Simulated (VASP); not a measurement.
# NdSi2Pd2 (P1) in VASP: single point with PBE

Aim: the single point of NdSi2Pd2 with PBE.

Program: VASP 6.6.1. These are calculated values, not measurements. Logs are shortened: lines on timing, memory, paths and dates and some standing lists are left out, and cuts for length are marked.

## Step 1: The cell of the first run

The typed cell holds 5 atoms: a = 3.981 Å, b = 4.251 Å, c = 5.968 Å, α = 69.64°, β = 68.63°, γ = 90.71°.

## Step 2: Single point, PBE, collinear spin, ferromagnetic start

The input, INCAR:

```
SYSTEM = NdSi2Pd2
PREC = Accurate
ENCUT = 520
EDIFF = 1E-6
ISMEAR = -5
SIGMA = 0.1
LREAL = .False.
LASPH = .True.
NELM = 150
ALGO = Normal
ISIF = 2
LWAVE = .False.
LCHARG = .False.
ISPIN = 2
MAGMOM = 0 0 1 1 3
LORBIT = 11
LMAXMIX = 6
GGA = PE
NBANDS = 33
```

The input, KPOINTS:

```
regular mesh
0
Gamma
  5 5 4
  0 0 0
```

The input, POSCAR:

```
NdSi2Pd2
1.0
   -0.0253400000      3.9795670000     -0.0848090000
    4.2512300000     -0.0253400000      0.0099280000
    2.1011670000      2.0777240000     -5.1845340000
Si Pd Nd
2 2 1
Direct
    0.3547100000      0.3419870000      0.2575510000
    0.5967400000      0.6459700000      0.7527980000
    0.7504850000      0.2885790000      0.4990420000
    0.2518150000      0.7319990000      0.5292370000
    0.0071080000      0.9946810000      0.0447260000
```

Potentials or basis: VASP PAW PBE potentials, release 64 (Si, Pd, Nd).

Started as:

```sh
$ cat potpaw_PBE.64/Si/POTCAR potpaw_PBE.64/Pd/POTCAR potpaw_PBE.64/Nd/POTCAR > POTCAR
$ mpirun -np 1 vasp_std > vasp.out
```

OUTCAR:

```text
SYSTEM = NdSi2Pd2
   PREC = Accurate
   ENCUT = 520
   EDIFF = 1E-6
   ISMEAR = -5
   LREAL = .False.
   LASPH = .True.
   NELM = 150
   ISIF = 2
   ISPIN = 2
   LORBIT = 11
   GGA = PE

 ion  position               nearest neighbor table
   1  0.355  0.342  0.258-   3 2.27   3 2.46   4 2.47   2 2.61   4 2.64   5 2.87   5 3.09   5 3.19
                             5 3.32
   2  0.597  0.646  0.753-   4 2.19   4 2.41   3 2.43   3 2.56   1 2.61   5 3.11   5 3.12
   3  0.750  0.289  0.499-   1 2.27   2 2.43   1 2.46   2 2.56   4 2.76   4 2.82   4 2.98   5 3.11
                             4 3.11   5 3.21   5 3.31
   4  0.252  0.732  0.529-   2 2.19   2 2.41   1 2.47   1 2.64   3 2.76   3 2.82   3 2.98   3 3.11
                             5 3.16   5 3.22   5 3.36   5 3.45
   5  0.007  0.995  0.045-   1 2.87   1 3.09   2 3.11   3 3.11   2 3.12   4 3.16   1 3.19   3 3.21
                             4 3.22   3 3.31   1 3.32   4 3.36   4 3.45

  LATTYP: Found a triclinic cell.
 ALAT       =     4.2513171128
 B/A-ratio  =     2.0041114532
 C/A-ratio  =     2.3996891397
 COS(alpha) =     0.0033463811
 COS(beta)  =     0.6154470167
 COS(gamma) =     0.7542155422

  Lattice vectors:

 A1 = (  -4.2512300000,   0.0253400000,  -0.0099280000)
 A2 = (  -6.4012930000,   2.1284040000,  -5.2043900000)
 A3 = (  -6.3270570000,  -6.0319510000,   5.2594150000)

Analysis of symmetry for initial positions (statically):
=====================================================================
 Subroutine PRICEL returns:
 Original cell was already a primitive cell.

 Routine SETGRP: Setting up the symmetry group for a
 triclinic supercell.

 Subroutine GETGRP returns: Found  1 space group operations
 (whereof  1 operations were pure point group operations)
 out of a pool of  2 trial point group operations.

The static configuration has the point symmetry C_1 .

Analysis of symmetry for dynamics (positions and initial velocities):
=====================================================================
 Subroutine PRICEL returns:
 Original cell was already a primitive cell.

 Routine SETGRP: Setting up the symmetry group for a
 triclinic supercell.

 Subroutine GETGRP returns: Found  1 space group operations
 (whereof  1 operations were pure point group operations)
 out of a pool of  2 trial point group operations.

The dynamic configuration has the point symmetry C_1 .

Analysis of structural, dynamic, and magnetic symmetry:
=====================================================================
 Subroutine PRICEL returns:
 Original cell was already a primitive cell.

 Routine SETGRP: Setting up the symmetry group for a
 triclinic supercell.

 Subroutine GETGRP returns: Found  1 space group operations
 (whereof  1 operations were pure point group operations)
 out of a pool of  2 trial point group operations.

The overall configuration has the point symmetry C_1 .

 Subroutine INISYM returns: Found  1 space group operations
 (whereof  1 operations are pure point group operations),
 and found     1 'primitive' translations

----------------------------------------------------------------------------------------

                                     Primitive cell

  volume of cell :      87.0388

  direct lattice vectors                    reciprocal lattice vectors
    -0.025340000  3.979567000 -0.084809000     0.001272403  0.253467455  0.102093832
     4.251230000 -0.025340000  0.009928000     0.235021476  0.003556735  0.096673931
     2.101167000  2.077724000 -5.184534000     0.000429235 -0.004139429 -0.194366301

  length of vectors
     3.980551242  4.251317113  5.967514774     0.273259072  0.254152697  0.194410849

  position of ions in fractional coordinates (direct lattice)
     0.354710000  0.341987000  0.257551000
     0.596740000  0.645970000  0.752798000
     0.750485000  0.288579000  0.499042000
     0.251815000  0.731999000  0.529237000
     0.007108000  0.994681000  0.044726000

[... 40 lines left out ...]
  0.400000 -0.000000  0.000000      2.000000
  0.000000  0.200000 -0.000000      2.000000
  0.200000  0.200000  0.000000      2.000000
  0.400000  0.200000  0.000000      2.000000
[... 16 lines left out ...]
 -0.200000  0.200000  0.250000      2.000000
  0.000000  0.400000  0.250000      2.000000
 [... further k-points ...]
   k-points           NKPTS =     51   k-points in BZ     NKDIM =     51   number of bands    NBANDS=     33
   number of dos      NEDOS =    301   number of ions     NIONS =      5
   total plane-waves  NPLWV =  46080
   dimension x,y,z NGX =    30 NGY =   32 NGZ =   48
   dimension x,y,z NGXF=    60 NGYF=   64 NGZF=   96
   ions per type =               2   2   1
   NGX,Y,Z   is equivalent  to a cutoff of  12.53, 12.51, 13.37 a.u.
   NGXF,Y,Z  is equivalent  to a cutoff of  25.06, 25.03, 26.74 a.u.
 SYSTEM =  NdSi2Pd2
   PREC   = accura    normal or accurate (medium, high low for compatibility)
   ISTART =      0    job   : 0-new  1-cont  2-samecut
   ICHARG =      2    charge: 1-file 2-atom 10-const
   ISPIN  =      2    spin polarized calculation?
   LNONCOLLINEAR =      F non collinear calculations
   LSORBIT =      F    spin-orbit coupling
   LASPH  =      T    aspherical Exc in radial PAW
   ENCUT  =  520.0 eV  38.22 Ry    6.18 a.u.   7.40  7.90 11.10*2*pi/ulx,y,z
   NELM   =    150;   NELMIN=  2; NELMDL= -5     # of ELM steps
   EDIFF  = 0.1E-05   stopping-criterion for ELM
   LREAL  =      F    real-space projection
   EDIFFG = 0.1E-04   stopping-criterion for IOM
   NSW    =      0    number of steps for IOM
   IBRION =     -1    ionic relax: 0-MD 1-quasi-New 2-CG
   NFREE  =      0    steps in history (QN), initial steepest desc. (CG)
   ISIF   =      2    stress and relaxation
   ISYM   =      2    0-nonsym 1-usesym 2-fastsym
   POTIM  = 0.5000    time-step for ionic-motion
   TEBEG  =    0.0;   TEEND  =   0.0 temperature during run
   PSTRESS=    0.0 pullay stress
   NELECT =      42.0000    total number of electrons
   NUPDOWN=      -1.0000    fix difference up-down
   EMIN   =  10.00;   EMAX   =-10.00  energy-range for DOS
   EFERMI =   0.00;   METHOD = LEGACY
   ISMEAR =    -5;   SIGMA  =   0.10  broadening in eV -4-tet -1-fermi 0-gaus
   EFERMI_NEDOS =   21; number of points for ismear=-14 and -15
   IALGO  =     38    algorithm
   IMIX   =      4    mixing-type and parameters
     AMIX     =   0.40;   BMIX     =  1.00
     AMIX_MAG =   1.60;   BMIX_MAG =  1.00
  volume/ion in A,a.u.               =      17.41       117.47
  Fermi-wavevector in a.u.,A,eV,Ry     =   1.284065  2.426531 22.433591  1.648822
  Thomas-Fermi vector in A             =   2.416281
   LORBIT       =     11    0 simple, 1 ext, 2 COOP (PROOUT), +10 PAW based schemes
   GGA     = PE    functional components
   LHFCALC =     F    Hartree Fock is set to
   AEXX    =    0.0000 exact exchange contribution
   IVDW    =     0    specifies the selected vdW correction
   LEPSILON=     F    determine dielectric tensor
   LRPA    =     F    only Hartree local field effects (RPA)
 spin polarized calculation
 Fermi weights with tetrahedron method with Bloechl corrections
  energy-cutoff  :      520.00
  volume of cell :       87.04
 maximum number of plane-waves:      2359
 NGX is ok and might be reduce to    30
   NGX = 15   NGY = 15   NGZ = 23

 number of electron      42.0000001 magnetization       3.4335243

 Free energy of the ion-electron system (eV)
  ---------------------------------------------------
  ext. energy  EPLUGINS =         0.00000000
  ---------------------------------------------------
  free energy    TOTEN  =       -31.46159651 eV

  energy without entropy =      -31.46159651  energy(sigma->0) =      -31.46159651

 E-fermi :   8.6641     XC(G=0): -11.6419

 val. band max:        8.7148515018   @ k =   0.0000  -0.0000   0.5000
 cond. band min:       8.5112921227   @ k =  -0.4000   0.4000   0.0000
 fundamental gap:     -0.2035593791
 Fermi energy:         8.6641065479

 spin component 1

 k-point     1 :       0.0000    0.0000    0.0000
  band No.  band energies     occupation
      1     -28.4037      1.00000
      2      -9.7042      1.00000
      3      -9.5954      1.00000
      4      -9.4913      1.00000
      5      -1.8042      1.00000
      6       0.6207      1.00000
[... 853 lines left out ...]
     32      13.5997      0.00000
     33      14.1926      0.00000

 [... further k-points ...]

 spin component 2

 k-point     1 :       0.0000    0.0000    0.0000
  band No.  band energies     occupation
      1     -26.9506      1.00000
      2      -8.6581      1.00000
      3      -8.5317      1.00000
      4      -8.4042      1.00000
      5      -1.7538      1.00000
      6       0.6336      1.00000
[... 853 lines left out ...]
     32      13.9524      0.00000
     33      14.4282      0.00000

 [... further k-points ...]

------------------------ aborting loop because EDIFF is reached ----------------------------------------

  FORCE on cell =-STRESS in cart. coord.  units (eV):
  Direction    XX          YY          ZZ          XY          YZ          ZX
  --------------------------------------------------------------------------------------
  -------------------------------------------------------------------------------------
  Total        3.3155411      9.1589801      3.1230659     -0.1461752      0.2279622     -1.0598212
  in kB       61.0312173    168.5950153     57.4882067     -2.6907382      4.1962418    -19.5087849
  external PRESSURE =      95.7048131 kB  Pullay stress =       0.0000000 kB

 VOLUME and BASIS-vectors are now :
 -----------------------------------------------------------------------------
  energy-cutoff  :      520.00
  volume of cell :       87.04
      direct lattice vectors                 reciprocal lattice vectors
    -0.025340000  3.979567000 -0.084809000     0.001272403  0.253467455  0.102093832
     4.251230000 -0.025340000  0.009928000     0.235021476  0.003556735  0.096673931
     2.101167000  2.077724000 -5.184534000     0.000429235 -0.004139429 -0.194366301

 POSITION                                       TOTAL-FORCE (eV/Angst)
 -----------------------------------------------------------------------------------
      1.98603      1.93805     -1.36197         0.904628      1.360919      0.975071
      4.31280      3.92250     -3.94710         0.237218      1.818631     -2.285228
      2.25637      4.01616     -2.64808        -0.710997     -0.763295     -0.809356
      4.21753      2.08317     -2.75794         0.049091     -1.738580      0.848329
      4.32241      0.09601     -0.22261        -0.479940     -0.677675      1.271184
 -----------------------------------------------------------------------------------
    total drift:                               -0.000285     -0.000148      0.000348

  FREE ENERGIE OF THE ION-ELECTRON SYSTEM (eV)
  ---------------------------------------------------
  free  energy   TOTEN  =       -31.4615965118 eV

  energy  without entropy=      -31.4615965118  energy(sigma->0) =      -31.46159651

 total charge

# of ion       s       p       d       f       tot
--------------------------------------------------
    1        0.768   0.880   0.000   0.000   1.647
    2        0.768   0.874   0.000   0.000   1.642
    3        0.565   0.674   8.577   0.000   9.816
    4        0.571   0.683   8.599   0.000   9.852
    5        1.983   5.429   0.533   3.181  11.126
--------------------------------------------------
tot          4.654   8.540  17.708   3.181  34.083

 magnetization (x)

# of ion       s       p       d       f       tot
--------------------------------------------------
    1       -0.004   0.001   0.000   0.000  -0.004
    2       -0.003   0.002   0.000   0.000  -0.001
    3       -0.002   0.006   0.017   0.000   0.021
    4       -0.002   0.004   0.018   0.000   0.020
    5       -0.014  -0.116   0.061   3.079   3.010
--------------------------------------------------
tot         -0.025  -0.103   0.096   3.079   3.047
```

It took 24 min on 1 thread of Intel Xeon 6975P-C (Granite Rapids), shared host; peak memory 0.45 GiB.

Results:

```
Free energy                                           : -31.4616 eV
Pressure                                              : 9.6 GPa
Largest force                                         : 2.930 eV/Å
Net moment                                            : 3.43 μB per cell
Site moments                                          : Si -0.00; Pd +0.02; Nd +3.01 μB
Valence electrons inside the program's atomic spheres : Si 1.65, 1.64; Pd 9.82, 9.85; Nd 11.13
```

Forces on the atoms (eV/Å):
```
Si   0.905  1.361  0.975
Si   0.237  1.819 -2.285
Pd  -0.711 -0.763 -0.809
Pd   0.049 -1.739  0.848
Nd  -0.480 -0.678  1.271
```

Stress tensor (GPa, compression positive):
```
 6.10 -0.27 -1.95
-0.27 16.86  0.42
-1.95  0.42  5.75
```

Caveat: the magnetic or orbital state may not be the lowest; the stress differs along the axes, from 6 to 17 GPa; spin-orbit coupling is left out, which moves the levels of the heavy elements; semilocal functionals describe open f shells poorly, which spoils levels, moments and volumes; forces of over 1 eV/Å act on the atoms, so gaps and moduli don't describe the material at rest; tetrahedron occupations give inexact forces and stress in metals. The state reached can hang on the start; a lower one may exist.
